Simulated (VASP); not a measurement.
# AlCH₃BrCl: constrained RPA: how the levels kept from screening move one pair's Coulomb integrals

AlCH₃BrCl, molecule in box, 7 atoms in the cell. PBE, constrained RPA for the effective Coulomb interaction; PAW potentials C_GW, Al_GW, Cl_GW, Br_GW, H_GW (PBE set).

Room added around the molecule (Å): 8; Target states: HOMO and LUMO; Empty bands asked for: 394; Cutoff of the response function (eV): 80.

## Input

INCAR.step1:
```
ENCUT = 420 ; PREC = Accurate
ISMEAR = -1 ; SIGMA = 0.02
LASPH = True ; EDIFF = 1E-7
GGA = PE ; ALGO = Normal
NELM = 150 ; LWAVE = True
LCHARG = False
```

INCAR.step2, as INCAR.step1 but for:
```
- NELM = 150
+ NELM = 40
+ NELMIN = 12
+ NBANDS = 406
+ LOPTICS = True
```

INCAR.step3:
```
ENCUT = 420 ; PREC = Accurate
ISMEAR = -1 ; SIGMA = 0.02
LASPH = True ; GGA = PE
ALGO = CRPA ; NBANDS = 408
ENCUTGW = 80 ; PRECFOCK = Fast
LOCALIZED_BASIS = BLOCH ; LWAVE = False
LCHARG = False ; NTARGET_STATES = 12 13
```

INCAR.step4, as INCAR.step3 but for:
```
+ NCRPA_BANDS = 12 13
```

INCAR.step5 to INCAR.step6 change the same tag again: NCRPA_BANDS = 10 11 12 13 14, 10 11 12 13 14 15.

KPOINTS:
```
k-points
0
Gamma
  1 1 1
```

POSCAR:
```
AlH3CBrCl
1.0
   10.9700000000      0.0000000000      0.0000000000
    0.0000000000     11.9000000000      0.0000000000
    0.0000000000      0.0000000000     10.0500000000
C Al Cl Br H
1 1 1 1 3
Direct
    0.4657748400      0.6235672300      0.4688607000
    0.4897402000      0.4639706000      0.4902736300
    0.6355925200      0.4013067300      0.6017960200
    0.3644074800      0.3361890800      0.3982039800
    0.3859206900      0.6421554700      0.4079751200
    0.4543436600      0.6638109200      0.5659054700
    0.5457657200      0.6617184900      0.4221741300
```

Commands (each step's output is kept before the next begins):
```
cat potpaw_PBE.64/C_GW/POTCAR potpaw_PBE.64/Al_GW/POTCAR potpaw_PBE.64/Cl_GW/POTCAR potpaw_PBE.64/Br_GW/POTCAR potpaw_PBE.64/H_GW/POTCAR > POTCAR
cp INCAR.step1 INCAR
mpirun -np 4 vasp_std > vasp.out
cp INCAR.step2 INCAR
mpirun -np 4 vasp_std > vasp.out
cp INCAR.step3 INCAR
mpirun -np 4 vasp_std > vasp.out
rm WFULL*.tmp
cp INCAR.step4 INCAR
mpirun -np 4 vasp_std > vasp.out
rm WFULL*.tmp
cp INCAR.step5 INCAR
mpirun -np 4 vasp_std > vasp.out
rm WFULL*.tmp
cp INCAR.step6 INCAR
mpirun -np 4 vasp_std > vasp.out
```

## Result

- Smallest screened Coulomb mean in the table (eV): 6.00
- Largest (eV): 6.05

The same integrals with different levels kept from screening:

| Transitions left out of the screening | Number of target states | Screened Coulomb mean (eV) | Screened exchange between states (eV) | Bare exchange between states (eV) |
|---|---|---|---|---|
| nothing | 2 | 6.00 | 0.06 | 0.09 |
| HOMO and LUMO (bands 12 to 13) | 2 | 6.00 | 0.06 | 0.09 |
| HOMO-2 to LUMO+1 (bands 10 to 14) | 2 | 6.05 | 0.06 | 0.09 |
| HOMO-2 to LUMO+2 (bands 10 to 15) | 2 | 6.05 | 0.06 | 0.09 |

Target levels:

| Band | Energy (eV) | Occupation |
|---|---|---|
| 12 | -6.71 | 1.00 |
| 13 | -1.28 | 0.00 |

Limits: another level lies only 0.05 eV from the targets, so small changes of the settings can swap it in.

VASP 6.6.1 took 140 s on 4 cores (Intel Xeon 6975P-C (Granite Rapids)), a shared host.
